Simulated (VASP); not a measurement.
Output of a VASP run:

**OSZICAR**
```
       N       E                     dE             d eps       ncg     rms          rms(c)
DAV:   1     0.136530971165E+03    0.13653E+03   -0.10179E+04  4836   0.174E+03
DAV:   2    -0.186072566170E+02   -0.15514E+03   -0.15117E+03  4906   0.416E+02
DAV:   3    -0.292079853101E+02   -0.10601E+02   -0.10456E+02  7167   0.995E+01
DAV:   4    -0.295698635405E+02   -0.36188E+00   -0.36160E+00  6150   0.172E+01
DAV:   5    -0.295804664343E+02   -0.10603E-01   -0.10602E-01  7269   0.261E+00    0.167E+01
DAV:   6    -0.243684473367E+02    0.52120E+01   -0.26584E+01  6453   0.597E+01    0.386E+00
DAV:   7    -0.244023839630E+02   -0.33937E-01   -0.17669E+00  5440   0.157E+01    0.332E+00
DAV:   8    -0.244119233910E+02   -0.95394E-02   -0.18078E-01  7033   0.395E+00    0.801E-01
DAV:   9    -0.244040802092E+02    0.78432E-02   -0.84513E-02  6527   0.388E+00    0.322E-01
DAV:  10    -0.244029331815E+02    0.11470E-02   -0.59111E-03  6238   0.106E+00    0.627E-02
DAV:  11    -0.244029579642E+02   -0.24783E-04   -0.60898E-04  6877   0.328E-01    0.565E-02
DAV:  12    -0.244029316117E+02    0.26353E-04   -0.15180E-04  6441   0.170E-01    0.110E-02
DAV:  13    -0.244029314780E+02    0.13370E-06   -0.67434E-06  5868   0.312E-02    0.254E-03
DAV:  14    -0.244029314755E+02    0.24929E-08   -0.49975E-07  6115   0.788E-03
   1 F= -.24402931E+02 E0= -.24402768E+02  d E =-.489055E-03
```

**OUTCAR**
```
------------------------ aborting loop because EDIFF is reached ----------------------------------------
  FORCE on cell =-STRESS in cart. coord.  units (eV):
  Direction    XX          YY          ZZ          XY          YZ          ZX
  --------------------------------------------------------------------------------------
  Total       -0.0676699      0.2886332     -0.0067122      0.0000000      0.0000000      0.0000000
  in kB       -4.2212873     18.0051114     -0.4187123      0.0000000      0.0000000      0.0000000
  external PRESSURE =       4.4550373 kB  Pullay stress =       0.0000000 kB
  volume of cell :       25.68
      direct lattice vectors                 reciprocal lattice vectors
     1.515507291 -2.624935654  0.000000000     0.329922530 -0.190480860  0.000000000
     1.515507291  2.624935654  0.000000000     0.329922530  0.190480860  0.000000000
     0.000000000  0.000000000  3.228155247     0.000000000  0.000000000  0.309774445
 POSITION                                       TOTAL-FORCE (eV/Angst)
 -----------------------------------------------------------------------------------
      0.00000      0.00000      0.00000         0.000000      0.343760      0.000000
      1.51551      0.87498      1.61408         0.000000      0.660629      0.000000
      1.51551     -0.82498      1.61408         0.000000     -1.004390      0.000000
 -----------------------------------------------------------------------------------
    total drift:                               -0.000000      0.000012     -0.000000
  FREE ENERGIE OF THE ION-ELECTRON SYSTEM (eV)
  ---------------------------------------------------
  free  energy   TOTEN  =       -24.4029314755 eV

  energy  without entropy=      -24.4024424200  energy(sigma->0) =      -24.40276846
```
(Selected blocks of OUTCAR.)

File POSCAR:
```
TiB2
1
    1.5155072911    -2.6249356539     0.0000000000
    1.5155072911     2.6249356539     0.0000000000
    0.0000000000     0.0000000000     3.2281552472
Ti B
1 2
Direct
  0.0000000000   0.0000000000   0.0000000000
  0.3333330000   0.6666670000   0.5000000000
  0.6571429570   0.3428570430   0.5000000000
```

Q: Write an INCAR and KPOINTS that could have produced this output.

A: Several could match; the one computed here: the input of the run itself, PBE GGA, plane waves, VASP's PBE PAW potentials (set 64).

INCAR:
```
! general
SYSTEM =TiB2
PREC   =Accurate
ENCUT  =600   ! plane-wave cut-off (eV)
LREAL  =.FALSE.   ! projection in real space or not
LASPH  =.TRUE.   ! aspherical one-centre terms

! electronic loop
EDIFF  =1E-7   ! SCF stop (eV)
NELM   =100
ALGO   =Normal
LMAXMIX=4

! smearing
ISMEAR =1
SIGMA  =0.1

! functional
GGA    =PE   ! PBE

! ions
ISIF   =2

! output
LWAVE  =.FALSE.
LCHARG =.FALSE.
```

File KPOINTS:
```
kpoints
0
Gamma
  10 10 10
0 0 0
```

POTCAR, in this order: Ti_sv B (PBE.64 set). Program: vasp_std.

The compound is TiB2 in the AlB2 type structure. This cell was strained or had an atom moved on purpose.
